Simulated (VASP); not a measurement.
OSZICAR of a VASP run on C:

OSZICAR:
```
       N       E                     dE             d eps       ncg     rms          rms(c)
DAV:   1     0.676815624293E+03    0.67682E+03   -0.11754E+05  2176   0.157E+03
DAV:   2    -0.515716464765E+03   -0.11925E+04   -0.11522E+04  2688   0.298E+02
DAV:   3    -0.568896469586E+03   -0.53180E+02   -0.52864E+02  2648   0.625E+01
DAV:   4    -0.569840810842E+03   -0.94434E+00   -0.94122E+00  2672   0.881E+00
DAV:   5    -0.569865155114E+03   -0.24344E-01   -0.24315E-01  2656   0.133E+00    0.306E+01
DAV:   6    -0.552628941110E+03    0.17236E+02   -0.12922E+01  2440   0.890E+00    0.178E+01
DAV:   7    -0.546641400306E+03    0.59875E+01   -0.15357E+01  2368   0.973E+00    0.380E+00
DAV:   8    -0.546629806957E+03    0.11593E-01   -0.35806E-01  2576   0.160E+00    0.171E-01
DAV:   9    -0.546629614429E+03    0.19253E-03   -0.74342E-03  2576   0.240E-01    0.651E-02
DAV:  10    -0.546629728913E+03   -0.11448E-03   -0.41215E-04  2568   0.527E-02    0.339E-02
DAV:  11    -0.546629692150E+03    0.36763E-04   -0.10251E-04  2520   0.255E-02    0.184E-03
DAV:  12    -0.546629692280E+03   -0.13053E-06   -0.22461E-06  2816   0.390E-03    0.150E-03
DAV:  13    -0.546629692256E+03    0.24700E-07   -0.19155E-08  1680   0.467E-04
   1 F= -.54662969E+03 E0= -.54662969E+03  d E =-.242255E-15
 Found     1 degrees of freedom:
       N       E                     dE             d eps       ncg     rms          rms(c)
DAV:   1    -0.546624201050E+03    0.54912E-02   -0.51666E-01  5208   0.212E+00    0.143E-01
DAV:   2    -0.546624637096E+03   -0.43605E-03   -0.78988E-03  5976   0.254E-01    0.893E-02
DAV:   3    -0.546624489802E+03    0.14729E-03   -0.49496E-04  5864   0.731E-02    0.324E-02
DAV:   4    -0.546624486133E+03    0.36692E-05   -0.11561E-04  5904   0.291E-02    0.157E-02
DAV:   5    -0.546624485151E+03    0.98189E-06   -0.84458E-06  5920   0.852E-03    0.507E-03
DAV:   6    -0.546624484898E+03    0.25323E-06   -0.19321E-06  5928   0.443E-03    0.197E-03
DAV:   7    -0.546624484906E+03   -0.85292E-08   -0.17540E-07  3960   0.116E-03
   2 F= -.54662448E+03 E0= -.54662448E+03  d E =-.270858E-14
       N       E                     dE             d eps       ncg     rms          rms(c)
DAV:   1    -0.546624151767E+03    0.33313E-03   -0.15673E+00  5008   0.359E+00    0.286E-01
DAV:   2    -0.546625037226E+03   -0.88546E-03   -0.24354E-02  6016   0.441E-01    0.173E-01
DAV:   3    -0.546624492635E+03    0.54459E-03   -0.22437E-03  5872   0.153E-01    0.518E-02
DAV:   4    -0.546624488454E+03    0.41808E-05   -0.47205E-04  5896   0.597E-02    0.313E-02
DAV:   5    -0.546624485803E+03    0.26511E-05   -0.42984E-05  5936   0.184E-02    0.912E-03
DAV:   6    -0.546624484914E+03    0.88895E-06   -0.65678E-06  5856   0.789E-03    0.420E-03
DAV:   7    -0.546624484918E+03   -0.33124E-08   -0.53518E-07  5800   0.194E-03
   3 F= -.54662448E+03 E0= -.54662448E+03  d E =-.661177E-14
```

### Question
Which electronic solver shows in the log?

### Answer
It is blocked Davidson (ALGO = Normal, or the opening steps of other solvers). The INCAR had ALGO = Normal.

### Question
Can the final energy be trusted as converged?

### Answer
The calculation finished and met its thresholds. It stopped with EDIFF = 1E-7, NELM = 100 (LDA (Ceperley-Alder, Perdew-Zunger), plane waves, VASP's LDA PAW potentials (set 64)).

The cell is a supercell, built from C (diamond). This is a finite-difference phonon run: step 1 is the undisplaced crystal, and steps 2 and 3 have one atom displaced by 0.015 Å. The final energy is thus converged for a displaced structure; the crystal's own energy is that of step 1.
